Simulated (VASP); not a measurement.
# PW2 (P4_2/mnm) in VASP: single point with r2SCAN

Aim: the single point of PW2 with r2SCAN.

Everything below comes from runs of VASP 6.6.1. Logs are shortened: lines on timing, memory, paths and dates and some standing lists are left out, and cuts for length are marked.

**1. The structure**

The structure is tetragonal, space group P4_2/mnm (No. 136). The conventional cell has a = 4.953 Å, b = 4.953 Å, c = 3.159 Å, α = 90.00°, β = 90.00°, γ = 90.00°. Around P (site symmetry mmm) lie 6 W at 2.08 to 2.14 Å. W (site symmetry m2m) has 3 P at 2.08 to 2.14 Å as nearest neighbours.

The cell was built by a generator and needn't be a form met in nature.

**2. Single point, r2SCAN**

The input, POSCAR:

```
PW2
1.0
    4.9527567500      0.0000000000      0.0000000000
    0.0000000000      4.9527567500      0.0000000000
    0.0000000000      0.0000000000      3.1586253200
P W
2 4
Direct
    0.0000000000      0.0000000000      0.0000000000
    0.5000000000      0.5000000000      0.5000000000
    0.3058000000      0.3058000000      0.0000000000
    0.1942000000      0.8058000000      0.5000000000
    0.6942000000      0.6942000000      0.0000000000
    0.8058000000      0.1942000000      0.5000000000
```

The input, INCAR.step1:

```
ALGO = Normal
EDIFF = 1E-4
ENCUT = 520
GGA = PE
ISMEAR = -1
LASPH = True
LCHARG = False
LREAL = False
LWAVE = True
NBANDS = 42
NELM = 100
PREC = Accurate
SIGMA = 0.0362
```

The input, INCAR.step2:

```
ALGO = Normal
EDIFF = 1E-6
ENCUT = 520
ISIF = 2
ISMEAR = -1
ISTART = 1
LASPH = True
LCHARG = True
LELF = True
LMIXTAU = True
LREAL = False
LVHAR = True
LWAVE = False
METAGGA = R2SCAN
NBANDS = 42
NELM = 100
PREC = Accurate
SIGMA = 0.0362
```

The input, KPOINTS:

```
k-points
0
Gamma
  7 7 11
```

Potentials or basis: VASP PAW PBE potentials, release 64 (P, W_sv).

Run with:

```
$ cat potpaw_PBE.64/P/POTCAR potpaw_PBE.64/W_sv/POTCAR > POTCAR
$ cp INCAR.step1 INCAR
$ mpirun -np 1 vasp_std > vasp.out
$ cp INCAR.step2 INCAR
$ mpirun -np 1 vasp_std > vasp.out
```

OUTCAR:

```text
EDIFF = 1E-6
   ENCUT = 520
   ISIF = 2
   ISMEAR = -1
   ISTART = 1
   LASPH = True
   LREAL = False
   METAGGA = R2SCAN
   NELM = 100
   PREC = Accurate

 ion  position               nearest neighbor table
   1  0.000  0.000  0.000-   4 2.08   6 2.08   4 2.08   6 2.08   5 2.14   3 2.14
   2  0.500  0.500  0.500-   3 2.08   5 2.08   3 2.08   5 2.08   4 2.14   6 2.14
   3  0.306  0.306  0.000-   2 2.08   2 2.08   1 2.14   5 2.72   6 2.99   4 2.99   4 2.99   6 2.99
                             4 2.99   4 2.99   6 2.99   6 2.99
   4  0.194  0.806  0.500-   1 2.08   1 2.08   2 2.14   6 2.72   3 2.99   5 2.99   3 2.99   5 2.99
                             3 2.99   3 2.99   5 2.99   5 2.99
   5  0.694  0.694  0.000-   2 2.08   2 2.08   1 2.14   3 2.72   6 2.99   4 2.99   4 2.99   6 2.99
                             6 2.99   6 2.99   4 2.99   4 2.99
   6  0.806  0.194  0.500-   1 2.08   1 2.08   2 2.14   4 2.72   5 2.99   3 2.99   3 2.99   5 2.99
                             5 2.99   5 2.99   3 2.99   3 2.99

  LATTYP: Found a simple tetragonal cell.
 ALAT       =     4.9527567500
 C/A-ratio  =     0.6377509495

  Lattice vectors:

 A1 = (   4.9527567500,   0.0000000000,   0.0000000000)
 A2 = (   0.0000000000,   4.9527567500,   0.0000000000)
 A3 = (   0.0000000000,   0.0000000000,   3.1586253200)

Analysis of symmetry for initial positions (statically):
=====================================================================
 Subroutine PRICEL returns:
 Original cell was already a primitive cell.

 Routine SETGRP: Setting up the symmetry group for a
 simple tetragonal supercell.

 Subroutine GETGRP returns: Found 16 space group operations
 (whereof  8 operations were pure point group operations)
 out of a pool of 16 trial point group operations.

The static configuration has the point symmetry D_2h.
 The point group associated with its full space group is D_4h.

Analysis of symmetry for dynamics (positions and initial velocities):
=====================================================================
 Subroutine PRICEL returns:
 Original cell was already a primitive cell.

 Routine SETGRP: Setting up the symmetry group for a
 simple tetragonal supercell.

 Subroutine GETGRP returns: Found 16 space group operations
 (whereof  8 operations were pure point group operations)
 out of a pool of 16 trial point group operations.

The dynamic configuration has the point symmetry D_2h.
 The point group associated with its full space group is D_4h.

 Subroutine INISYM returns: Found 16 space group operations
 (whereof  8 operations are pure point group operations),
 and found     1 'primitive' translations

----------------------------------------------------------------------------------------

                                     Primitive cell

  volume of cell :      77.4804

  direct lattice vectors                    reciprocal lattice vectors
     4.952756750  0.000000000  0.000000000     0.201907756  0.000000000  0.000000000
     0.000000000  4.952756750  0.000000000     0.000000000  0.201907756  0.000000000
     0.000000000  0.000000000  3.158625320     0.000000000  0.000000000  0.316593422

  length of vectors
     4.952756750  4.952756750  3.158625320     0.201907756  0.201907756  0.316593422

  position of ions in fractional coordinates (direct lattice)
     0.000000000  0.000000000  0.000000000
     0.500000000  0.500000000  0.500000000
     0.305800000  0.305800000  0.000000000
     0.194200000  0.805800000  0.500000000
     0.694200000  0.694200000  0.000000000
     0.805800000  0.194200000  0.500000000

  ion indices of the primitive-cell ions
   primitive index   ion index
                 1           1
                 2           2
                 3           3
                 4           4
                 5           5
                 6           6

----------------------------------------------------------------------------------------

 KPOINTS: k-points

Automatic generation of k-mesh.
 Grid dimensions read from file:
 generate k-points for:    7    7   11

 Generating k-lattice:

  Cartesian coordinates                     Fractional coordinates (reciprocal lattice)
     0.028843965  0.000000000  0.000000000     0.142857143  0.000000000  0.000000000
     0.000000000  0.028843965  0.000000000     0.000000000  0.142857143  0.000000000
     0.000000000  0.000000000  0.028781220     0.000000000  0.000000000  0.090909091

  Length of vectors
     0.028843965  0.028843965  0.028781220

  Shift w.r.t. Gamma in fractional coordinates (k-lattice)
     0.000000000  0.000000000  0.000000000

 Subroutine IBZKPT returns following result:
 ===========================================

 Found     60 irreducible k-points:

 Following reciprocal coordinates:
            Coordinates               Weight
  0.000000  0.000000  0.000000      1.000000
  0.142857  0.000000  0.000000      4.000000
  0.285714  0.000000  0.000000      4.000000
  0.428571  0.000000  0.000000      4.000000
  0.142857  0.142857  0.000000      4.000000
  0.285714  0.142857  0.000000      8.000000
[... 16 lines left out ...]
  0.285714  0.000000  0.181818      8.000000
  0.428571  0.000000  0.181818      8.000000
 [... further k-points ...]
   k-points           NKPTS =     60   k-points in BZ     NKDIM =     60   number of bands    NBANDS=     42
   number of dos      NEDOS =    301   number of ions     NIONS =      6
   total plane-waves  NPLWV =  38400
   dimension x,y,z NGX =    40 NGY =   40 NGZ =   24
   dimension x,y,z NGXF=    80 NGYF=   80 NGZF=   48
   ions per type =               2   4
   NGX,Y,Z   is equivalent  to a cutoff of  13.43, 13.43, 12.63 a.u.
   NGXF,Y,Z  is equivalent  to a cutoff of  26.85, 26.85, 25.26 a.u.
 SYSTEM =  unknown system
   PREC   = accura    normal or accurate (medium, high low for compatibility)
   ISTART =      1    job   : 0-new  1-cont  2-samecut
   ICHARG =      0    charge: 1-file 2-atom 10-const
   ISPIN  =      1    spin polarized calculation?
   LNONCOLLINEAR =      F non collinear calculations
   LSORBIT =      F    spin-orbit coupling
   LASPH  =      T    aspherical Exc in radial PAW
   ENCUT  =  520.0 eV  38.22 Ry    6.18 a.u.   9.21  9.21  5.87*2*pi/ulx,y,z
   NELM   =    100;   NELMIN=  2; NELMDL=  0     # of ELM steps
   EDIFF  = 0.1E-05   stopping-criterion for ELM
   LREAL  =      F    real-space projection
   EDIFFG = 0.1E-04   stopping-criterion for IOM
   NSW    =      0    number of steps for IOM
   IBRION =     -1    ionic relax: 0-MD 1-quasi-New 2-CG
   NFREE  =      0    steps in history (QN), initial steepest desc. (CG)
   ISIF   =      2    stress and relaxation
   ISYM   =      2    0-nonsym 1-usesym 2-fastsym
   POTIM  = 0.5000    time-step for ionic-motion
   TEBEG  =    0.0;   TEEND  =   0.0 temperature during run
   PSTRESS=    0.0 pullay stress
   NELECT =      66.0000    total number of electrons
   NUPDOWN=      -1.0000    fix difference up-down
   EMIN   =  10.00;   EMAX   =-10.00  energy-range for DOS
   EFERMI =   0.00;   METHOD = LEGACY
   ISMEAR =    -1;   SIGMA  =   0.04  broadening in eV -4-tet -1-fermi 0-gaus
   EFERMI_NEDOS =   21; number of points for ismear=-14 and -15
   IALGO  =     38    algorithm
   IMIX   =      4    mixing-type and parameters
     AMIX     =   0.40;   BMIX     =  1.00
     AMIX_MAG =   1.60;   BMIX_MAG =  1.00
  volume/ion in A,a.u.               =      12.91        87.14
  Fermi-wavevector in a.u.,A,eV,Ry     =   1.551882  2.932632 32.767436  2.408339
  Thomas-Fermi vector in A             =   2.656338
   LORBIT       =      0    0 simple, 1 ext, 2 COOP (PROOUT), +10 PAW based schemes
   METAGGA = R2SCAN    functional components
   LHFCALC =     F    Hartree Fock is set to
   AEXX    =    0.0000 exact exchange contribution
   IVDW    =     0    specifies the selected vdW correction
   LEPSILON=     F    determine dielectric tensor
   LRPA    =     F    only Hartree local field effects (RPA)
 non-spin polarized calculation
  energy-cutoff  :      520.00
  volume of cell :       77.48
 maximum number of plane-waves:      2108
 NGX is ok and might be reduce to    40
   NGX = 19   NGY = 19   NGZ = 11

 number of electron      65.9999991 magnetization

 Free energy of the ion-electron system (eV)
  ---------------------------------------------------
  ext. energy  EPLUGINS =         0.00000000
  ---------------------------------------------------
  free energy    TOTEN  =      -211.61265685 eV

  energy without entropy =     -211.59179734  energy(sigma->0) =     -211.60222709

 E-fermi :  13.3530     XC(G=0): -14.8844

 val. band max:       13.3510105993   @ k =   0.4286   0.4286   0.0909
 cond. band min:      13.3622200246   @ k =   0.4286   0.1429   0.4545
 fundamental gap:      0.0112094253
 Fermi energy:        13.3529894816

 k-point     1 :       0.0000    0.0000    0.0000
  band No.  band energies     occupation
      1     -62.6434      2.00000
      2     -62.5460      2.00000
      3     -62.5460      2.00000
      4     -62.5428      2.00000
      5     -27.5854      2.00000
      6     -26.7282      2.00000
[... 34 lines left out ...]
     41      17.8184      0.00000
     42      18.1818      0.00000

 k-point     2 :       0.1429    0.0000    0.0000
  band No.  band energies     occupation
      1     -62.6396      2.00000
      2     -62.5575      2.00000
      3     -62.5448      2.00000
      4     -62.5363      2.00000
      5     -27.5549      2.00000
      6     -26.8499      2.00000
[... 34 lines left out ...]
     41      17.9440      0.00000
     42      18.4736      0.00000

 k-point     3 :       0.2857    0.0000    0.0000
  band No.  band energies     occupation
      1     -62.6288      2.00000
      2     -62.5745      2.00000
      3     -62.5417      2.00000
      4     -62.5333      2.00000
      5     -27.4683      2.00000
      6     -27.0144      2.00000
[... 897 lines left out ...]
      4     -62.5340      2.00000
      5     -27.4098      2.00000
      6     -27.0030      2.00000
[... 34 lines left out ...]
     41      18.3010      0.00000
     42      18.6143      0.00000

 k-point    24 :       0.4286    0.0000    0.1818
  band No.  band energies     occupation
      1     -62.6047      2.00000
      2     -62.5881      2.00000
      3     -62.5364      2.00000
      4     -62.5342      2.00000
      5     -27.2928      2.00000
      6     -27.1520      2.00000
[... 34 lines left out ...]
     41      18.1043      0.00000
     42      18.4770      0.00000

 [... further k-points ...]

------------------------ aborting loop because EDIFF is reached ----------------------------------------

  FORCE on cell =-STRESS in cart. coord.  units (eV):
  Direction    XX          YY          ZZ          XY          YZ          ZX
  --------------------------------------------------------------------------------------
  -------------------------------------------------------------------------------------
  Total       50.9607165     50.9607165     55.4218045      0.0000000      0.0000000      0.0000000
  in kB     1053.7898200   1053.7898200   1146.0383087      0.0000000      0.0000000      0.0000000
  external PRESSURE =    1084.5393162 kB  Pullay stress =       0.0000000 kB

 VOLUME and BASIS-vectors are now :
 -----------------------------------------------------------------------------
  energy-cutoff  :      520.00
  volume of cell :       77.48
      direct lattice vectors                 reciprocal lattice vectors
     4.952756750  0.000000000  0.000000000     0.201907756  0.000000000  0.000000000
     0.000000000  4.952756750  0.000000000     0.000000000  0.201907756  0.000000000
     0.000000000  0.000000000  3.158625320     0.000000000  0.000000000  0.316593422

 POSITION                                       TOTAL-FORCE (eV/Angst)
 -----------------------------------------------------------------------------------
      0.00000      0.00000      0.00000         0.000000     -0.000000      0.000000
      2.47638      2.47638      1.57931         0.000000     -0.000000      0.000000
      1.51455      1.51455      0.00000        -2.910016     -2.910016      0.000000
      0.96183      3.99093      1.57931         2.910016     -2.910016      0.000000
      3.43820      3.43820      0.00000         2.910016      2.910016      0.000000
      3.99093      0.96183      1.57931        -2.910016      2.910016      0.000000
 -----------------------------------------------------------------------------------
    total drift:                               -0.000000     -0.000000     -0.000000

  FREE ENERGIE OF THE ION-ELECTRON SYSTEM (eV)
  ---------------------------------------------------
  free  energy   TOTEN  =      -211.6126568452 eV

  energy  without entropy=     -211.5917973420  energy(sigma->0) =     -211.60222709
```

It took 4.3 min on 1 thread of Intel Xeon Platinum 8488C (Sapphire Rapids), shared host; peak memory 0.29 GiB.

Results:

```
Free energy            : -211.6127 eV
Pressure               : 108.5 GPa
Largest force          : 4.115 eV/Å
Band gap on the k mesh : none (metal or under the smearing width)
```

Forces in eV/Å, atoms in the order of the input:
```
P    0.000  0.000  0.000
P    0.000  0.000  0.000
W   -2.910 -2.910  0.000
W    2.910 -2.910  0.000
W    2.910  2.910  0.000
W   -2.910  2.910  0.000
```

Caveat: the pressure on the cell as given is tens of GPa; the PAW data sets were made with another functional, which shifts forces and pressure a little. Spin-orbit coupling is left out, which matters for the levels of W.
